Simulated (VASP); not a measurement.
Output of a VASP run:

OSZICAR:
```
...
DAV:   3    -0.479497998325E+02   -0.57505E+02   -0.56045E+02  4347   0.160E+02
DAV:   4    -0.502872928563E+02   -0.23375E+01   -0.23097E+01  3812   0.310E+01
DAV:   5    -0.503552210423E+02   -0.67928E-01   -0.67860E-01  4059   0.560E+00    0.441E+01
DAV:   6    -0.432889471567E+02    0.70663E+01   -0.56503E+01  4500   0.646E+01    0.218E+01
DAV:   7    -0.423325881652E+02    0.95636E+00   -0.78750E+00  4560   0.328E+01    0.135E+01
DAV:   8    -0.422267953533E+02    0.10579E+00   -0.82166E-01  4679   0.981E+00    0.140E+00
DAV:   9    -0.422221932005E+02    0.46022E-02   -0.31821E-02  3756   0.152E+00    0.661E-01
DAV:  10    -0.422187411261E+02    0.34521E-02   -0.10792E-02  4552   0.127E+00    0.153E-01
DAV:  11    -0.422185664102E+02    0.17472E-03   -0.19941E-03  3632   0.303E-01    0.614E-02
DAV:  12    -0.422185781041E+02   -0.11694E-04   -0.94799E-05  3920   0.118E-01    0.287E-02
DAV:  13    -0.422185784533E+02   -0.34921E-06   -0.16173E-05  3754   0.310E-02    0.700E-03
DAV:  14    -0.422185785925E+02   -0.13918E-06   -0.71234E-07  3769   0.624E-03    0.278E-03
DAV:  15    -0.422185784429E+02    0.14964E-06   -0.31445E-07  2840   0.480E-03    0.557E-04
DAV:  16    -0.422185784393E+02    0.36116E-08   -0.31469E-08  2017   0.176E-03
   1 F= -.42218578E+02 E0= -.42218760E+02  d E =-.422186E+02
       N       E                     dE             d eps       ncg     rms          rms(c)
DAV:   1    -0.422251011576E+02   -0.65227E-02   -0.97419E-01  3004   0.768E+00    0.763E-01
DAV:   2    -0.422220535005E+02    0.30477E-02   -0.31309E-02  4055   0.162E+00    0.454E-01
DAV:   3    -0.422196616697E+02    0.23918E-02   -0.34775E-03  3962   0.494E-01    0.141E-01
DAV:   4    -0.422195714338E+02    0.90236E-04   -0.85003E-04  4059   0.236E-01    0.433E-02
DAV:   5    -0.422195674688E+02    0.39650E-05   -0.66857E-05  3690   0.844E-02    0.170E-02
DAV:   6    -0.422195669080E+02    0.56087E-06   -0.61507E-06  4228   0.192E-02    0.567E-03
DAV:   7    -0.422195671838E+02   -0.27584E-06   -0.89129E-07  3480   0.829E-03    0.244E-03
DAV:   8    -0.422195672401E+02   -0.56255E-07   -0.82558E-08  1913   0.287E-03
   2 F= -.42219567E+02 E0= -.42219942E+02  d E =-.988801E-03
       N       E                     dE             d eps       ncg     rms          rms(c)
DAV:   1    -0.422213951961E+02   -0.18280E-02   -0.16203E-01  3002   0.313E+00    0.312E-01
DAV:   2    -0.422208782333E+02    0.51696E-03   -0.52194E-03  4064   0.659E-01    0.186E-01
DAV:   3    -0.422204769857E+02    0.40125E-03   -0.58423E-04  3946   0.203E-01    0.569E-02
DAV:   4    -0.422204634848E+02    0.13501E-04   -0.14158E-04  4000   0.940E-02    0.166E-02
DAV:   5    -0.422204631268E+02    0.35801E-06   -0.10639E-05  3638   0.326E-02    0.664E-03
DAV:   6    -0.422204630713E+02    0.55544E-07   -0.98383E-07  3963   0.781E-03
   3 F= -.42220463E+02 E0= -.42220759E+02  d E =-.188463E-02
       N       E                     dE             d eps       ncg     rms          rms(c)
DAV:   1    -0.422206753703E+02   -0.21224E-03   -0.57699E-02  3006   0.187E+00    0.972E-02
DAV:   2    -0.422206843244E+02   -0.89541E-05   -0.11552E-03  4039   0.305E-01    0.536E-02
DAV:   3    -0.422206585069E+02    0.25817E-04   -0.35714E-05  4001   0.452E-02    0.258E-02
DAV:   4    -0.422206539187E+02    0.45882E-05   -0.86203E-06  4325   0.239E-02    0.769E-03
DAV:   5    -0.422206538253E+02    0.93429E-07   -0.79152E-07  3614   0.985E-03
   4 F= -.42220654E+02 E0= -.42220948E+02  d E =-.190754E-03
```

### OUTCAR
```
------------------------ aborting loop because EDIFF is reached ----------------------------------------
  FORCE on cell =-STRESS in cart. coord.  units (eV):
  Direction    XX          YY          ZZ          XY          YZ          ZX
  --------------------------------------------------------------------------------------
  Total       -3.0773052     -3.0773052     -3.0965015      0.0000000      0.0000000      0.0000000
  in kB      -72.7926391    -72.7926391    -73.2467207      0.0000000      0.0000000      0.0000000
  external PRESSURE =     -72.9439996 kB  Pullay stress =       0.0000000 kB
  volume of cell :       67.73
      direct lattice vectors                 reciprocal lattice vectors
     4.596666079 -0.000000000  0.000000000     0.217548976 -0.000000000  0.000000000
     0.000000000  4.596666079  0.000000000     0.000000000  0.217548976  0.000000000
     0.000000000  0.000000000  3.205588586     0.000000000  0.000000000  0.311955191
  FREE ENERGIE OF THE ION-ELECTRON SYSTEM (eV)
  ---------------------------------------------------
  free  energy   TOTEN  =       -42.2206538253 eV

  energy  without entropy=      -42.2215366338  energy(sigma->0) =      -42.22094809

 reached required accuracy - stopping structural energy minimisation
```
(Selected blocks of OUTCAR.)

File POSCAR:
```
IrO2
1
    4.5876238048     0.0000000000     0.0000000000
    0.0000000000     4.5876238048     0.0000000000
    0.0000000000     0.0000000000     3.2182375640
Ir O
2 4
Direct
  0.0000000000   0.0000000000   0.0000000000
  0.5000000000   0.5000000000   0.5000000000
  0.3082973773   0.3082973773   0.0000000000
  0.8082973773   0.1917026227   0.5000000000
  0.1917026227   0.8082973773   0.5000000000
  0.6917026227   0.6917026227   0.0000000000
```

### Question
Write an INCAR and KPOINTS that could have produced this output.

### Answer
This is not unique; one that fits is the input of the run itself, PBE GGA, plane waves, VASP's PBE PAW potentials (set 64).

KPOINTS:
```
kpoints
0
G
 7 7 10
0 0 0
```

INCAR:
```
# general
SYSTEM   =  IrO2
PREC     =  Accurate
ENCUT    =  520
LREAL    =  .FALSE.   # projection in real space or not
LASPH    =  .TRUE.   # aspherical one-centre terms

# electronic loop
EDIFF    =  1E-7
NELM     =  100   # most electronic steps
ALGO     =  Normal   # blocked Davidson
LMAXMIX  =  6   # l cut-off of mixed one-centre charges

# smearing
ISMEAR   =  1
SIGMA    =  0.1   # width (eV)

# functional
GGA      =  PE   # PBE

# ions
IBRION   =  2   # conjugate gradients
NSW      =  30   # most ionic steps
ISIF     =  4   # ions and shape, fixed volume
EDIFFG   =  -0.01   # ionic stop

# output
LWAVE    =  .FALSE.
LCHARG   =  .FALSE.
```

POTCAR, in this order: Ir O (PBE.64 set). Program: vasp_std.

The compound is IrO2 in the rutile structure. This cell is one point of a volume scan, at 1.03 of the reference volume. Symmetry was kept, so distortions that lower it aren't found.
